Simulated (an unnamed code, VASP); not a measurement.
**Two plane-wave programs on EuMo**

INCAR

```
SYSTEM = EuMo
  PREC = Accurate
  ENCUT = 600
  EDIFF = 1E-7
  ISMEAR = -1
  SIGMA = 0.05
  LREAL = .False.
  LASPH = .True.
  NELM = 100
  ALGO = Normal
  ISIF = 3
  LWAVE = .False.
  LCHARG = .False.
  ISPIN = 2
  MAGMOM = 7 1
  LORBIT = 11
  LMAXMIX = 6
  GGA = PE
  IBRION = 2
  NSW = 60
  EDIFFG = -0.02
```

The input KPOINTS:

```
Automatic mesh
0
Gamma
  6 6 6
  0 0 0
```

Contents of POSCAR:

```
EuMo
1.0
    3.5314500000      0.0000000000      0.0000000000
    0.0000000000      3.5314500000      0.0000000000
    0.0000000000      0.0000000000      3.5314500000
Eu Mo
1 1
Direct
    0.5000000000      0.5000000000      0.5000000000
    0.0000000000      0.0000000000      0.0000000000
```

Contents of input.yaml:

```yaml
crystal:
  lattice:
    - [3.53145, 0.0, 0.0]
    - [0.0, 3.53145, 0.0]
    - [0.0, 0.0, 3.53145]
  atoms:
    - { symbol: Eu, position: [0.5, 0.5, 0.5], spin: 7.0 }
    - { symbol: Mo, position: [0.0, 0.0, 0.0], spin: 1.0 }
hamiltonian:
  xc: pbe
  pseudopotentials: { kind: paw }
magnetization:
  spin_polarized: true
kpoints:
  mp_grid: { grid: [6, 6, 6] }
scf:
  occupations: { method: fermi_dirac, width: 0.05 }
output:
  forces: true
  stress: true
  eigenvalues: true
relax:
  f_tol: 0.01
  max_steps: 40
  cell: { stress_tol: 0.05 }
```

The cell was built by a generator and needn't be a form met in nature.

Alike in both runs: task relaxation of cell and atoms; functional PBE; k mesh 6 × 6 × 6; occupations fermi-dirac, width 0.05 eV; collinear spin, ferromagnetic start.

|  | VASP | unnamed code |
| --- | --- | --- |
| version | VASP 6.6.1 | unnamed code |
| potentials or method | VASP PAW PBE potentials, release 64 (Eu, Mo_sv) | unnamed-code PAW |
| plane-wave cutoff (eV) | 600 | 420 |
| valence electrons in the cell | 31 | 31 |

```tsv
	VASP	unnamed code	unnamed code less VASP
gap on the k mesh at the Fermi level, each at its own relaxed structure (eV)	none	none	-
net moment per atom (μB)	2.74	2.75	+0.011
size of the moment on the site where the two differ most (μB)	6.29	6.41	+0.123
relaxed volume (Å³/atom)	21.95	21.87	-0.073
relaxed cell length with the largest relative difference (Å)	3.527	3.524	-0.0039
```

Site moments also hang on the region over which each program counts them. A gap of «none» marks a metal or a gap that the smearing closes.

Caveats: spin-orbit coupling is left out, which moves the levels of the heavy elements; without U or exact exchange the f levels are misplaced, which can close gaps and shift moments and volumes; the plane-wave basis is chosen anew once the cell has moved, so the energies of steps on either side of that aren't comparable (unnamed code); the starting moments weren't kept (unnamed code). The state reached can hang on the start; a lower one may exist.

Cost of the runs:

|  | VASP | unnamed code |
| --- | --- | --- |
| wall time | not given | 11 s |
| run on | 1 core | 2 threads |
| processor | AMD EPYC 9R45 (Zen 5) | Arm Neoverse V2 |
| launch command | `mpirun -np 1 vasp_std > vasp.out` | `dft run input.yaml --threads 2 --pin off --max-ram 5632MiB --backend cpu --events-out ev --progress --plain --runs-dir out` |

Each time is that of a single run on a host shared with other jobs, which can slow it. The unnamed code's time covers its whole relaxation, of 4 steps. The unnamed code was a development build. These times show the scale of the cost.
